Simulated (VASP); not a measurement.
Method: optB86b-vdW, VASP's PBE PAW potentials (set 64) (plane waves; VASP).

Input for VASP

File KPOINTS:
```
Automatic mesh
0
Gamma
9 9 9
0 0 0
```

**INCAR**
```
SYSTEM = EuS
PREC = Accurate; ENCUT = 520; LREAL = .FALSE.
LASPH = .TRUE.
EDIFF = 1E-7; NELM = 100; ALGO = Normal
LMAXMIX = 6
ISMEAR = -5
GGA = MK; LUSE_VDW = .TRUE.; AGGAC = 0.0
PARAM1 = 0.1234; PARAM2 = 1.0
ISIF = 2
LWAVE = .FALSE.; LCHARG = .TRUE.; LORBIT = 11
NEDOS = 601
```

POSCAR:
```
EuS
1.0
  0.0000000000   2.9110576484   2.9110576484
  2.9110576484   0.0000000000   2.9110576484
  2.9110576484   2.9110576484   0.0000000000
Eu S
1 1
direct
  0.0000000000   0.0000000000   0.0000000000
  0.5000000000   0.5000000000   0.5000000000
```

POTCAR, in this order: Eu_2 S (PBE.64 set). Program: vasp_std.

Output of the run:

### OUTCAR
```
 ion  position               nearest neighbor table
   1  0.000  0.000  0.000-   2 2.91   2 2.91   2 2.91   2 2.91   2 2.91   2 2.91
   2  0.500  0.500  0.500-   1 2.91   1 2.91   1 2.91   1 2.91   1 2.91   1 2.91
  LATTYP: Found a face centered cubic cell.
 ALAT       =     5.8221152968
 Subroutine PRICEL returns:
 Original cell was already a primitive cell.
 Subroutine GETGRP returns: Found 48 space group operations
The static configuration has the point symmetry O_h .
The dynamic configuration has the point symmetry O_h .
 Subroutine INISYM returns: Found 48 space group operations
 Subroutine IBZKPT returns following result:
 Found     35 irreducible k-points:

 Following reciprocal coordinates:
            Coordinates               Weight
  0.000000  0.000000  0.000000      1.000000
  0.111111  0.000000  0.000000      8.000000
  0.222222  0.000000  0.000000      8.000000
  0.333333  0.000000  0.000000      8.000000
  0.444444  0.000000  0.000000      8.000000
  0.111111  0.111111  0.000000      6.000000
  0.222222  0.111111  0.000000     24.000000
  0.333333  0.111111  0.000000     24.000000
  0.444444  0.111111  0.000000     24.000000
 -0.444444  0.111111  0.000000     24.000000
 -0.333333  0.111111  0.000000     24.000000
 -0.222222  0.111111  0.000000     24.000000
 -0.111111  0.111111  0.000000     12.000000
  0.222222  0.222222  0.000000      6.000000
  0.333333  0.222222  0.000000     24.000000
  0.444444  0.222222  0.000000     24.000000
 -0.444444  0.222222  0.000000     24.000000
 -0.333333  0.222222  0.000000     24.000000
 -0.222222  0.222222  0.000000     12.000000
  0.333333  0.333333  0.000000      6.000000
  0.444444  0.333333  0.000000     24.000000
 -0.444444  0.333333  0.000000     24.000000
 -0.333333  0.333333  0.000000     12.000000
  0.444444  0.444444  0.000000      6.000000
...
```

**OSZICAR**
```
       N       E                     dE             d eps       ncg     rms          rms(c)
DAV:   1     0.736171786485E+02    0.73617E+02   -0.59271E+03   802   0.113E+03
DAV:   2    -0.837952507762E+00   -0.74455E+02   -0.70609E+02  1128   0.287E+02
DAV:   3    -0.717843665424E+01   -0.63405E+01   -0.62638E+01  1251   0.687E+01
DAV:   4    -0.727483328846E+01   -0.96397E-01   -0.96249E-01  1276   0.742E+00
DAV:   5    -0.727653307823E+01   -0.16998E-02   -0.16990E-02  1175   0.801E-01    0.145E+01
DAV:   6    -0.698577388846E+01    0.29076E+00   -0.89796E-01  1244   0.566E+00    0.101E+01
DAV:   7    -0.700028912482E+01   -0.14515E-01   -0.17867E-01  1337   0.287E+00    0.315E+00
DAV:   8    -0.700112001549E+01   -0.83089E-03   -0.26207E-02  1219   0.111E+00    0.125E-01
DAV:   9    -0.700138544158E+01   -0.26543E-03   -0.79814E-04  1003   0.243E-01    0.105E-01
DAV:  10    -0.700164078329E+01   -0.25534E-03   -0.37928E-04  1016   0.147E-01    0.693E-02
DAV:  11    -0.700163528019E+01    0.55031E-05   -0.74434E-05  1244   0.593E-02    0.200E-02
DAV:  12    -0.700163635567E+01   -0.10755E-05   -0.30356E-06   961   0.150E-02    0.134E-02
DAV:  13    -0.700163636375E+01   -0.80772E-08   -0.66457E-07  1340   0.734E-03
   1 F= -.70016364E+01 E0= -.70016364E+01  d E =0.000000E+00
```

File OUTCAR:
```
------------------------ aborting loop because EDIFF is reached ----------------------------------------
  FORCE on cell =-STRESS in cart. coord.  units (eV):
  Direction    XX          YY          ZZ          XY          YZ          ZX
  --------------------------------------------------------------------------------------
  Total       -0.0010897     -0.0010897     -0.0010897     -0.0000000     -0.0000000      0.0000000
  in kB       -0.0353874     -0.0353874     -0.0353874     -0.0000000     -0.0000000      0.0000000
  external PRESSURE =      -0.0353874 kB  Pullay stress =       0.0000000 kB
  volume of cell :       49.34
      direct lattice vectors                 reciprocal lattice vectors
     0.000000000  2.911057648  2.911057648    -0.171758880  0.171758880  0.171758880
     2.911057648  0.000000000  2.911057648     0.171758880 -0.171758880  0.171758880
     2.911057648  2.911057648  0.000000000     0.171758880  0.171758880 -0.171758880
  FREE ENERGIE OF THE ION-ELECTRON SYSTEM (eV)
  ---------------------------------------------------
  free  energy   TOTEN  =        -7.0016363638 eV

  energy  without entropy=       -7.0016363638  energy(sigma->0) =       -7.00163636

 total charge

# of ion       s       p       d       tot
------------------------------------------
    1        0.276   6.664   0.721   7.661
    2        1.320   2.472   0.000   3.792
--------------------------------------------------
tot          1.596   9.136   0.721  11.453
```
(Selected blocks of OUTCAR.)

The 4f electrons are frozen in the core of the lanthanide potential, so 4f levels, which can set the real gap, and their magnetism are missing.

The compound is EuS in the rock salt structure. It was relaxed first, which changed the volume by -7 %.
